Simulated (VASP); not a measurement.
## Sc on the Cu site in Cu

How easily does Sc on the Cu site form in Cu? The host is relaxed first, then a supercell is run with and without the defect.

Main program and level: VASP 6.6.1; PBEsol; plane waves and PAW (Cu), in the first sound run; inputs show where later runs differ.

### Step 1. The host crystal

Symmetry: Fm-3m, No. 225, cubic system. The conventional cell has a = 3.610 Å, b = 3.610 Å, c = 3.610 Å, α = 90.00°, β = 90.00°, γ = 90.00°. Nearest to Cu lie 12 Cu at 2.55 Å.

### Step 2. Relaxing the host crystal

First cell and atoms are relaxed at a raised cutoff, so that later runs start from this functional's own cell.

INCAR

```
SYSTEM = Cu
PREC = Accurate
ENCUT = 390
EDIFF = 1E-06
NELM = 120
ISMEAR = 1
SIGMA = 0.15
LREAL = .FALSE.
ALGO = Normal
GGA = PS
NBANDS = 11
LORBIT = 11
LWAVE = .FALSE.
LCHARG = .FALSE.
KPAR = 4
IBRION = 2
NSW = 40
ISIF = 3
EDIFFG = -0.02
POTIM = 0.4
```

POSCAR

```
Cu
1.0
    0.0000000000      1.8050000000      1.8050000000
    1.8050000000      0.0000000000      1.8050000000
    1.8050000000      1.8050000000      0.0000000000
Cu
1
Direct
    0.0000000000      0.0000000000      0.0000000000
```

KPOINTS

```
Automatic mesh
0
Gamma
16 16 16
0 0 0
```

Potentials, in the order of the species: Cu (PBE family, release 64).

Launch:

```bash
> mpirun -np 4 vasp_std
```

Output:

```text
[banner, memory and clock lines left out]
running    4 mpi-ranks, on    1 nodes
 distrk:  each k-point on    1 cores,    4 groups
 distr:  one band on    1 cores,    1 groups

 POSCAR found type information on POSCAR Cu
 POSCAR found :  1 types and       1 ions
|                                                                             |
|               ----> ADVICE to this user running VASP <----                  |
|                                                                             |
|     You enforced a specific xc type in the INCAR file but a different       |
|     [... a line on the potential file left out ...]
|     I HOPE YOU KNOW WHAT YOU ARE DOING!                                     |
|                                                                             |

 LDA part: xc-table for (Slater+PW92), standard interpolation
 POSCAR, INCAR and KPOINTS ok, starting setup
 FFT: planning ... GRIDC
 FFT: planning ... GRID_SOFT
 FFT: planning ... GRID
 WAVECAR not read
 entering main loop
       N       E                     dE             d eps       ncg     rms          rms(c)
DAV:   1     0.340804578443E+02    0.34080E+02   -0.45942E+03  3505   0.136E+03
DAV:   2    -0.458405292469E+01   -0.38665E+02   -0.35831E+02  3259   0.181E+02
DAV:   3    -0.537868416633E+01   -0.79463E+00   -0.78943E+00  3616   0.325E+01
DAV:   4    -0.538322006441E+01   -0.45359E-02   -0.45355E-02  3553   0.215E+00
DAV:   5    -0.538326872069E+01   -0.48656E-04   -0.48655E-04  3603   0.226E-01    0.837E+00
DAV:   6    -0.476971112613E+01    0.61356E+00   -0.18430E+01  3687   0.856E+01    0.439E+00
DAV:   7    -0.431661276510E+01    0.45310E+00   -0.28710E+00  3685   0.336E+01    0.541E-01
DAV:   8    -0.430556290265E+01    0.11050E-01   -0.69475E-03  3722   0.152E+00    0.350E-01
DAV:   9    -0.430336912128E+01    0.21938E-02   -0.13103E-02  3716   0.206E+00    0.280E-02
DAV:  10    -0.430337232069E+01   -0.31994E-05   -0.53183E-05  4698   0.130E-01    0.629E-03
DAV:  11    -0.430337350506E+01   -0.11844E-05   -0.54048E-07  2328   0.144E-02    0.480E-04
DAV:  12    -0.430337348962E+01    0.15441E-07   -0.63342E-08  1796   0.301E-03
   1 F= -.43033735E+01 E0= -.43033685E+01  d E =-.430337E+01
 curvature:   0.00 expect dE= 0.000E+00 dE for cont linesearch  0.000E+00
 trial: gam= 0.00000 g(F)=  0.234E-62 g(S)=  0.210E-01 ort = 0.000E+00 (trialstep = 0.100E+01)
 search vector abs. value=  0.210E-01
 bond charge predicted
       N       E                     dE             d eps       ncg     rms          rms(c)
DAV:   1    -0.491642016472E+01   -0.61305E+00   -0.97447E+00  3736   0.663E+01    0.659E+00
DAV:   2    -0.454135329067E+01    0.37507E+00   -0.89457E+00  3643   0.594E+01    0.276E+00
DAV:   3    -0.432511897933E+01    0.21623E+00   -0.13488E+00  3658   0.233E+01    0.815E-01
DAV:   4    -0.431165369188E+01    0.13465E-01   -0.10022E-02  3576   0.127E+00    0.114E-01
DAV:   5    -0.431115490836E+01    0.49878E-03   -0.32895E-03  3722   0.116E+00    0.340E-02
DAV:   6    -0.431113747109E+01    0.17437E-04   -0.46467E-05  4501   0.114E-01    0.630E-03
DAV:   7    -0.431113616292E+01    0.13082E-05   -0.25530E-06  2145   0.278E-02    0.640E-04
DAV:   8    -0.431113627561E+01   -0.11269E-06   -0.92925E-08  1700   0.445E-03
   2 F= -.43111363E+01 E0= -.43111517E+01  d E =-.776279E-02
 trial-energy change:   -0.007763  1 .order   -0.007244   -0.020951    0.006463
 step:   0.7835(harm=  0.7642)  dis= 0.00000  next Energy=    -4.311831 (dE=-0.846E-02)
 bond charge predicted
       N       E                     dE             d eps       ncg     rms          rms(c)
DAV:   1    -0.433924322252E+01   -0.28107E-01   -0.46839E-01  3730   0.155E+01    0.136E+00
DAV:   2    -0.432046524543E+01    0.18778E-01   -0.35919E-01  3637   0.117E+01    0.520E-01
DAV:   3    -0.431258354419E+01    0.78817E-02   -0.55060E-02  3631   0.473E+00    0.195E-01
DAV:   4    -0.431182781693E+01    0.75573E-03   -0.10475E-03  3871   0.358E-01    0.108E-02
DAV:   5    -0.431182917879E+01   -0.13619E-05   -0.92978E-06  3702   0.459E-02    0.617E-03
DAV:   6    -0.431182942635E+01   -0.24756E-06   -0.14016E-06  2107   0.191E-02
   3 F= -.43118294E+01 E0= -.43118432E+01  d E =-.845594E-02
 curvature:  -0.38 expect dE=-0.307E-08 dE for cont linesearch -0.307E-08
 trial: gam=-0.00062 g(F)=  0.469E-64 g(S)=  0.809E-08 ort = 0.130E-04 (trialstep = 0.957E+00)
 search vector abs. value=  0.100E-09
 reached required accuracy - stopping structural energy minimisation
```

Run time: 3.2 s. Hardware: 4 MPI ranks of Intel Xeon 6975P-C (Granite Rapids), shared host; peak memory 0.46 GiB.

Lines that name or quote the potential files are left out of all logs, and their timing lines are given in words.

Parts of OUTCAR (step 2):

```text
ion  position               nearest neighbor table
   1  0.000  0.000  0.000-

  LATTYP: Found a face centered cubic cell.
 ALAT       =     3.6100000000

 Subroutine GETGRP returns: Found 48 space group operations
 (whereof 48 operations were pure point group operations)

The static configuration has the point symmetry O_h .

 Found    145 irreducible k-points:

   k-points           NKPTS =    145   k-points in BZ     NKDIM =    145   number of bands    NBANDS=     11

   dimension x,y,z NGX =    16 NGY =   16 NGZ =   16
   dimension x,y,z NGXF=    32 NGYF=   32 NGZF=   32

   ENCUT  =  390.0 eV  28.66 Ry    5.35 a.u.   4.11  4.11  4.11*2*pi/ulx,y,z

   NELECT =      11.0000    total number of electrons

 k-points in reciprocal lattice and weights: Automatic mesh
   0.00000000  0.00000000  0.00000000       0.000
   0.06250000  0.00000000  0.00000000       0.002
   0.12500000  0.00000000  0.00000000       0.002
   0.18750000  0.00000000  0.00000000       0.002
   0.25000000  0.00000000  0.00000000       0.002
   0.31250000  0.00000000  0.00000000       0.002
   0.37500000  0.00000000  0.00000000       0.002
   0.43750000  0.00000000  0.00000000       0.002
   0.50000000  0.00000000  0.00000000       0.001
[...]
-0.31250000  0.50000000  0.18750000       0.003
  -0.25000000  0.50000000  0.25000000       0.001

 average (electrostatic) potential at core
       1 -63.1285

 E-fermi :   7.9006

 k-point     1 :       0.0000    0.0000    0.0000
  band No.  band energies     occupation
    ...
      2       4.7875      2.00000
      3       4.7875      2.00000
      4       4.7875      2.00000
      5       5.6790      2.00000
      6       5.6790      2.00000
      7      30.8700      0.00000
      8      33.8174      0.00000
      9      33.8174      0.00000
     10      33.8174      0.00000
     11      36.3365      0.00000

 k-point     2 :       0.0625    0.0000    0.0000
  band No.  band energies     occupation
    ...
      2       4.7547      2.00000
      3       4.8163      2.00000
      4       4.8163      2.00000
      5       5.6675      2.00000
      6       5.6675      2.00000
      7      30.0672      0.00000
      8      32.2077      0.00000
      9      33.3673      0.00000
     10      33.3674      0.00000
     11      36.9863      0.00000

 k-point     3 :       0.1250    0.0000    0.0000
  band No.  band energies     occupation
    ...
      2       4.6675      2.00000
      3       4.8872      2.00000
      4       4.8872      2.00000
      5       5.6467      2.00000
      6       5.6467      2.00000
      7      27.1903      0.00000
      8      31.5929      0.00000
      9      32.6008      0.00000
     10      32.6009      0.00000
     11      38.1942      0.00000

  Total       -0.0002644     -0.0002644     -0.0002644      0.0000000      0.0000000      0.0000000
  in kB       -0.0374426     -0.0374426     -0.0374426      0.0000000      0.0000000      0.0000000
  external PRESSURE =      -0.0374426 kB  Pullay stress =       0.0000000 kB

  energy-cutoff  :      390.00
  volume of cell :       11.31
      direct lattice vectors                 reciprocal lattice vectors
     0.000000000  1.781782141  1.781782141    -0.280617921  0.280617921  0.280617921
     1.781782141 -0.000000000  1.781782141     0.280617921 -0.280617921  0.280617921
     1.781782141  1.781782141 -0.000000000     0.280617921  0.280617921 -0.280617921

 POSITION                                       TOTAL-FORCE (eV/Angst)
 -----------------------------------------------------------------------------------
      0.00000      0.00000      0.00000         0.000000      0.000000      0.000000
 -----------------------------------------------------------------------------------
    total drift:                                0.000000      0.000000     -0.000000

  FREE ENERGIE OF THE ION-ELECTRON SYSTEM (eV)
  ---------------------------------------------------
  free  energy   TOTEN  =        -4.3118294264 eV

  energy  without entropy=       -4.3118706231  energy(sigma->0) =       -4.31184316

 reached required accuracy - stopping structural energy minimisation

 total charge
# of ion       s       p       d       tot
------------------------------------------
    1        0.466   0.417   9.171  10.054

[... 3 further parts left out ...]
```

CONTCAR:

```
Cu
   1.00000000000000
     0.0000000000000000    1.7817821411283579    1.7817821411283579
     1.7817821411283579   -0.0000000000000000    1.7817821411283579
     1.7817821411283579    1.7817821411283579   -0.0000000000000000
  Cu
     1
Direct
     0.0000000000000000    0.0000000000000000    0.0000000000000000
```

This run has no spin polarisation. Its electron count is odd, so without a moment it is a metal by construction. The PAW data sets were made with PBE, which is usual practice but a small mismatch for other functionals. The run keeps the 48 symmetry operations of its start, so it cannot find a distortion of lower symmetry.

The steps of the relaxation:

| step | energy less that of the first step (eV) | largest force (eV/Å) | pressure (GPa) | volume (Å³) |
| --- | --- | --- | --- | --- |
| 1 | 0.0000 | 0.0000 | -5.79 | 11.76 |
| 2 | -0.0078 | 0.0000 | 1.88 | 11.19 |
| 3 | -0.0085 | 0.0000 | 0.00 | 11.31 |

| conventional cell, symmetrised | before | after | change |
| --- | --- | --- | --- |
| a (Å) | 3.610 | 3.564 | -1.3 % |
| b (Å) | 3.610 | 3.564 | -1.3 % |
| c (Å) | 3.610 | 3.564 | -1.3 % |
| volume (Å³/atom) | 11.76 | 11.31 | -3.8 % |

Final coordinates:

```xyz
1
Lattice="0.0000 1.7818 1.7818 1.7818 0.0000 1.7818 1.7818 1.7818 0.0000" Properties=species:S:1:pos:R:3 pbc="T T T"
Cu    0.0000    0.0000    0.0000
```

Numbers from this step:

- electronic cycles: 26
- electrons: 11
- free energy (TOTEN): -4.312 eV
- Fermi energy: 7.901 eV
- metallic: yes

The run ended after 3 ionic steps, 0.008 eV below its first step, once forces and stress met EDIFFG = -0.02.

[end of part 1 of 4]

[Lines on the potential files, build, host, timing and source positions are cut from VASP's logs without a mark.]

[Logs are printed without paths, hosts, clocks, repeated set-up lines and the standing remarks that a program may print on its own settings, such as how far it seeks lower states.]

[Hosts, paths, dates, database ids (printed as entryN), source tags and the programs' standing remarks are cut or masked in the printed files.]

[Runs that stopped without an error message from VASP are left out.]

[In band tables of VASP the shares of atoms and orbitals are scaled to a sum of 1 inside the atoms' spheres.]
